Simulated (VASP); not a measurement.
# CeNd (Pm-3m) in VASP: single point with PBE

Aim: the single point of CeNd with PBE.

Program: VASP 6.6.1. These are calculated values, not measurements. Logs are shortened: lines on timing, memory, paths and dates and some standing lists are left out, and cuts for length are marked.

**1. The crystal as given**

It takes space group Pm-3m (No. 221, cubic). The conventional cell has a = 4.249 Å, b = 4.249 Å, c = 4.249 Å, α = 90.00°, β = 90.00°, γ = 90.00°. Nd (site symmetry m-3m) is surrounded by 8 Ce at 3.68 Å. Ce (site symmetry m-3m) is surrounded by 8 Nd at 3.68 Å.

The cell was built by a generator and needn't be a form met in nature.

**2. Single point, PBE, collinear spin, typed start**

Input file INCAR:

```
SYSTEM = CeNd
  PREC = Accurate
  ENCUT = 520
  EDIFF = 1E-6
  ISMEAR = 1
  SIGMA = 0.2819
  LREAL = .False.
  LASPH = .True.
  NELM = 150
  ALGO = Normal
  ISIF = 2
  LWAVE = .False.
  LCHARG = .True.
  ISPIN = 2
  MAGMOM = 3.8 1.5
  LORBIT = 11
  LMAXMIX = 6
  GGA = PE
  LELF = .True.
  LVHAR = .True.
  NBANDS = 24
```

Input file KPOINTS:

```
Automatic mesh
0
Gamma
  4 4 4
  0 0 0
```

Input file POSCAR:

```
CeNd
1.0
    4.2494526300      0.0000000000      0.0000000000
    0.0000000000      4.2494526300      0.0000000000
    0.0000000000      0.0000000000      4.2494526300
Nd Ce
1 1
Direct
    0.0000000000      0.0000000000      0.0000000000
    0.5000000000      0.5000000000      0.5000000000
```

Potentials or basis: VASP PAW PBE potentials, release 64 (Nd, Ce).

Launch:

```
> cat potpaw_PBE.64/Nd/POTCAR potpaw_PBE.64/Ce/POTCAR > POTCAR
> mpirun -np 1 vasp_std > vasp.out
```

OUTCAR:

```text
SYSTEM = CeNd
   PREC = Accurate
   ENCUT = 520
   EDIFF = 1E-6
   ISMEAR = 1
   LREAL = .False.
   LASPH = .True.
   NELM = 150
   ISIF = 2
   ISPIN = 2
   LORBIT = 11
   GGA = PE

 ion  position               nearest neighbor table
   1  0.000  0.000  0.000-
   2  0.500  0.500  0.500-

  LATTYP: Found a simple cubic cell.
 ALAT       =     4.2494526300

  Lattice vectors:

 A1 = (   4.2494526300,   0.0000000000,   0.0000000000)
 A2 = (   0.0000000000,   4.2494526300,   0.0000000000)
 A3 = (   0.0000000000,   0.0000000000,   4.2494526300)

Analysis of symmetry for initial positions (statically):
=====================================================================
 Subroutine PRICEL returns:
 Original cell was already a primitive cell.

 Routine SETGRP: Setting up the symmetry group for a
 simple cubic supercell.

 Subroutine GETGRP returns: Found 48 space group operations
 (whereof 48 operations were pure point group operations)
 out of a pool of 48 trial point group operations.

The static configuration has the point symmetry O_h .

Analysis of symmetry for dynamics (positions and initial velocities):
=====================================================================
 Subroutine PRICEL returns:
 Original cell was already a primitive cell.

 Routine SETGRP: Setting up the symmetry group for a
 simple cubic supercell.

 Subroutine GETGRP returns: Found 48 space group operations
 (whereof 48 operations were pure point group operations)
 out of a pool of 48 trial point group operations.

The dynamic configuration has the point symmetry O_h .

Analysis of structural, dynamic, and magnetic symmetry:
=====================================================================
 Subroutine PRICEL returns:
 Original cell was already a primitive cell.

 Routine SETGRP: Setting up the symmetry group for a
 simple cubic supercell.

 Subroutine GETGRP returns: Found 48 space group operations
 (whereof 48 operations were pure point group operations)
 out of a pool of 48 trial point group operations.

The overall configuration has the point symmetry O_h .

 Subroutine INISYM returns: Found 48 space group operations
 (whereof 48 operations are pure point group operations),
 and found     1 'primitive' translations

----------------------------------------------------------------------------------------

                                     Primitive cell

  volume of cell :      76.7360

  direct lattice vectors                    reciprocal lattice vectors
     4.249452630  0.000000000  0.000000000     0.235324426  0.000000000  0.000000000
     0.000000000  4.249452630  0.000000000     0.000000000  0.235324426  0.000000000
     0.000000000  0.000000000  4.249452630     0.000000000  0.000000000  0.235324426

  length of vectors
     4.249452630  4.249452630  4.249452630     0.235324426  0.235324426  0.235324426

  position of ions in fractional coordinates (direct lattice)
     0.000000000  0.000000000  0.000000000
     0.500000000  0.500000000  0.500000000

  ion indices of the primitive-cell ions
   primitive index   ion index
                 1           1
                 2           2

----------------------------------------------------------------------------------------

 KPOINTS: Automatic mesh

Automatic generation of k-mesh.
 Grid dimensions read from file:
 generate k-points for:    4    4    4

 Generating k-lattice:

  Cartesian coordinates                     Fractional coordinates (reciprocal lattice)
     0.058831106  0.000000000  0.000000000     0.250000000  0.000000000  0.000000000
     0.000000000  0.058831106  0.000000000     0.000000000  0.250000000  0.000000000
     0.000000000  0.000000000  0.058831106     0.000000000  0.000000000  0.250000000

  Length of vectors
     0.058831106  0.058831106  0.058831106

  Shift w.r.t. Gamma in fractional coordinates (k-lattice)
     0.000000000  0.000000000  0.000000000

 Subroutine IBZKPT returns following result:
 ===========================================

 Found     10 irreducible k-points:

 Following reciprocal coordinates:
            Coordinates               Weight
  0.000000  0.000000  0.000000      1.000000
  0.250000  0.000000  0.000000      6.000000
  0.500000  0.000000  0.000000      3.000000
  0.250000  0.250000  0.000000     12.000000
  0.500000  0.250000  0.000000     12.000000
  0.500000  0.500000  0.000000      3.000000
  0.250000  0.250000  0.250000      8.000000
  0.500000  0.250000  0.250000     12.000000
  0.500000  0.500000  0.250000      6.000000
  0.500000  0.500000  0.500000      1.000000
   k-points           NKPTS =     10   k-points in BZ     NKDIM =     10   number of bands    NBANDS=     24
   number of dos      NEDOS =    301   number of ions     NIONS =      2
   total plane-waves  NPLWV =  32768
   dimension x,y,z NGX =    32 NGY =   32 NGZ =   32
   dimension x,y,z NGXF=    64 NGYF=   64 NGZF=   64
   ions per type =               1   1
   NGX,Y,Z   is equivalent  to a cutoff of  12.52, 12.52, 12.52 a.u.
   NGXF,Y,Z  is equivalent  to a cutoff of  25.04, 25.04, 25.04 a.u.
 SYSTEM =  CeNd
   PREC   = accura    normal or accurate (medium, high low for compatibility)
   ISTART =      0    job   : 0-new  1-cont  2-samecut
   ICHARG =      2    charge: 1-file 2-atom 10-const
   ISPIN  =      2    spin polarized calculation?
   LNONCOLLINEAR =      F non collinear calculations
   LSORBIT =      F    spin-orbit coupling
   LASPH  =      T    aspherical Exc in radial PAW
   ENCUT  =  520.0 eV  38.22 Ry    6.18 a.u.   7.90  7.90  7.90*2*pi/ulx,y,z
   NELM   =    150;   NELMIN=  2; NELMDL= -5     # of ELM steps
   EDIFF  = 0.1E-05   stopping-criterion for ELM
   LREAL  =      F    real-space projection
   EDIFFG = 0.1E-04   stopping-criterion for IOM
   NSW    =      0    number of steps for IOM
   IBRION =     -1    ionic relax: 0-MD 1-quasi-New 2-CG
   NFREE  =      0    steps in history (QN), initial steepest desc. (CG)
   ISIF   =      2    stress and relaxation
   ISYM   =      2    0-nonsym 1-usesym 2-fastsym
   POTIM  = 0.5000    time-step for ionic-motion
   TEBEG  =    0.0;   TEEND  =   0.0 temperature during run
   PSTRESS=    0.0 pullay stress
   NELECT =      26.0000    total number of electrons
   NUPDOWN=      -1.0000    fix difference up-down
   EMIN   =  10.00;   EMAX   =-10.00  energy-range for DOS
   EFERMI =   0.00;   METHOD = LEGACY
   ISMEAR =     1;   SIGMA  =   0.28  broadening in eV -4-tet -1-fermi 0-gaus
   EFERMI_NEDOS =   21; number of points for ismear=-14 and -15
   IALGO  =     38    algorithm
   IMIX   =      4    mixing-type and parameters
     AMIX     =   0.40;   BMIX     =  1.00
     AMIX_MAG =   1.60;   BMIX_MAG =  1.00
  volume/ion in A,a.u.               =      38.37       258.92
  Fermi-wavevector in a.u.,A,eV,Ry     =   1.141299  2.156743 17.722466  1.302565
  Thomas-Fermi vector in A             =   2.278000
   LORBIT       =     11    0 simple, 1 ext, 2 COOP (PROOUT), +10 PAW based schemes
   GGA     = PE    functional components
   LHFCALC =     F    Hartree Fock is set to
   AEXX    =    0.0000 exact exchange contribution
   IVDW    =     0    specifies the selected vdW correction
   LEPSILON=     F    determine dielectric tensor
   LRPA    =     F    only Hartree local field effects (RPA)
 spin polarized calculation
 Methfessel and Paxton  Order N= 1 SIGMA  =   0.28
  energy-cutoff  :      520.00
  volume of cell :       76.74
 maximum number of plane-waves:      2103
 NGX is ok and might be reduce to    32
   NGX = 15   NGY = 15   NGZ = 15

 number of electron      25.9999990 magnetization       5.8077054

 Free energy of the ion-electron system (eV)
  ---------------------------------------------------
  ext. energy  EPLUGINS =         0.00000000
  ---------------------------------------------------
  free energy    TOTEN  =       -11.81149581 eV

  energy without entropy =      -11.78409614  energy(sigma->0) =      -11.80236259

 E-fermi :   5.0951     XC(G=0):  -9.4775

 val. band max:        5.0879073930   @ k =   0.5000   0.0000   0.0000
 cond. band min:       5.1046966065   @ k =   0.5000   0.2500   0.0000
 fundamental gap:      0.0167892135
 Fermi energy:         5.0951436937

 spin component 1

 k-point     1 :       0.0000    0.0000    0.0000
  band No.  band energies     occupation
      1     -32.3334      1.00000
      2     -29.8712      1.00000
      3     -13.6021      1.00000
      4     -13.6021      1.00000
      5     -13.6020      1.00000
      6     -12.4914      1.00000
[... 16 lines left out ...]
     23       5.5834     -0.01717
     24       5.5835     -0.01716
[... 219 lines left out ...]
      1     -32.3096      1.00000
      2     -29.8436      1.00000
      3     -13.6401      1.00000
      4     -13.6401      1.00000
      5     -13.6401      1.00000
      6     -12.7716      1.00000
[... 16 lines left out ...]
     23       5.2690      0.07259
     24       5.4841     -0.03248
 Fermi energy:         5.0951436937

 spin component 2

 k-point     1 :       0.0000    0.0000    0.0000
  band No.  band energies     occupation
      1     -30.6799      1.00000
      2     -29.2586      1.00000
      3     -12.4654      1.00000
      4     -12.4654      1.00000
      5     -12.4654      1.00000
      6     -11.7795      1.00000
[... 16 lines left out ...]
     23       7.1466     -0.00000
     24       7.1466     -0.00000
[... 220 lines left out ...]
      2     -29.2340      1.00000
      3     -12.3617      1.00000
      4     -12.3617      1.00000
      5     -12.3617      1.00000
      6     -12.2212      1.00000
[... 16 lines left out ...]
     23       7.1214     -0.00000
     24       7.1214     -0.00000

------------------------ aborting loop because EDIFF is reached ----------------------------------------

  FORCE on cell =-STRESS in cart. coord.  units (eV):
  Direction    XX          YY          ZZ          XY          YZ          ZX
  --------------------------------------------------------------------------------------
  -------------------------------------------------------------------------------------
  Total       -1.1979948     -1.1979948     -1.1979948     -0.0000000      0.0000000      0.0000000
  in kB      -25.0130439    -25.0130439    -25.0130439     -0.0000000      0.0000000      0.0000000
  external PRESSURE =     -25.0130439 kB  Pullay stress =       0.0000000 kB

 VOLUME and BASIS-vectors are now :
 -----------------------------------------------------------------------------
  energy-cutoff  :      520.00
  volume of cell :       76.74
      direct lattice vectors                 reciprocal lattice vectors
     4.249452630  0.000000000  0.000000000     0.235324426  0.000000000  0.000000000
     0.000000000  4.249452630  0.000000000     0.000000000  0.235324426  0.000000000
     0.000000000  0.000000000  4.249452630     0.000000000  0.000000000  0.235324426

 POSITION                                       TOTAL-FORCE (eV/Angst)
 -----------------------------------------------------------------------------------
      0.00000      0.00000      0.00000         0.000000      0.000000      0.000000
      2.12473      2.12473      2.12473         0.000000      0.000000      0.000000
 -----------------------------------------------------------------------------------
    total drift:                                0.000000      0.000000     -0.000000

  FREE ENERGIE OF THE ION-ELECTRON SYSTEM (eV)
  ---------------------------------------------------
  free  energy   TOTEN  =       -11.8114958118 eV

  energy  without entropy=      -11.7840961440  energy(sigma->0) =      -11.80236259

 total charge

# of ion       s       p       d       f       tot
--------------------------------------------------
    1        2.022   5.389   0.486   3.282  11.179
    2        2.097   5.628   0.807   1.078   9.611
--------------------------------------------------
tot          4.120  11.017   1.293   4.360  20.790

 magnetization (x)

# of ion       s       p       d       f       tot
--------------------------------------------------
    1       -0.009  -0.089   0.190   3.263   3.355
    2        0.002   0.007   0.252   1.008   1.270
--------------------------------------------------
tot         -0.006  -0.082   0.442   4.271   4.625
```

Run time: 83 s. Hardware: 1 thread of Intel Xeon Platinum 8488C (Sapphire Rapids), shared host; peak memory 0.23 GiB.

Results:

```
Free energy                                           : -11.8115 eV
Pressure                                              : -2.5 GPa
Band gap on the k mesh                                : none (metal or under the smearing width)
Net moment                                            : 5.81 μB per cell
Site moments                                          : Nd +3.35; Ce +1.27 μB
Valence electrons inside the program's atomic spheres : Nd 11.18; Ce 9.61
```

Levels at points of the mesh, in eV from the Fermi level:
Spin up:
```csv
k point,band 13,band 14,band 15,band 16,band 17,band 18
"(0.00, 0.00, 0.00)",-0.63,-0.63,0.09,0.09,0.09,0.11
"(0.50, 0.00, 0.00)",-0.58,-0.58,-0.01,-0.01,0.04,0.06
"(0.50, 0.50, 0.00)",-0.49,-0.27,-0.27,-0.09,-0.09,0.16
"(0.50, 0.50, 0.50)",-0.27,-0.27,0.13,0.13,0.13,0.14
```
Spin down:
| k point | band 7 | band 8 | band 9 | band 10 | band 11 | band 12 | band 13 | band 14 |
| --- | --- | --- | --- | --- | --- | --- | --- | --- |
| (0.00, 0.00, 0.00) | -16.87 | -16.87 | -3.21 | -1.24 | -1.24 | 0.90 | 0.90 | 0.90 |
| (0.50, 0.00, 0.00) | -17.13 | -17.13 | -0.77 | -0.61 | 0.10 | 0.22 | 0.78 | 0.78 |
| (0.50, 0.50, 0.00) | -16.89 | -16.89 | -1.38 | -1.30 | 0.45 | 0.45 | 0.81 | 0.81 |
| (0.50, 0.50, 0.50) | -17.32 | -17.32 | 0.51 | 0.51 | 0.51 | 0.74 | 0.74 | 0.74 |

Caveat: the k mesh is coarse (spacing up to 0.37 Å⁻¹), so the values aren't converged; the magnetic or orbital state may not be the lowest; spin-orbit coupling is left out, which moves the levels of the heavy elements; without U or exact exchange the f levels are misplaced, which can close gaps and shift moments and volumes. The state reached can hang on the start; a lower one may exist.
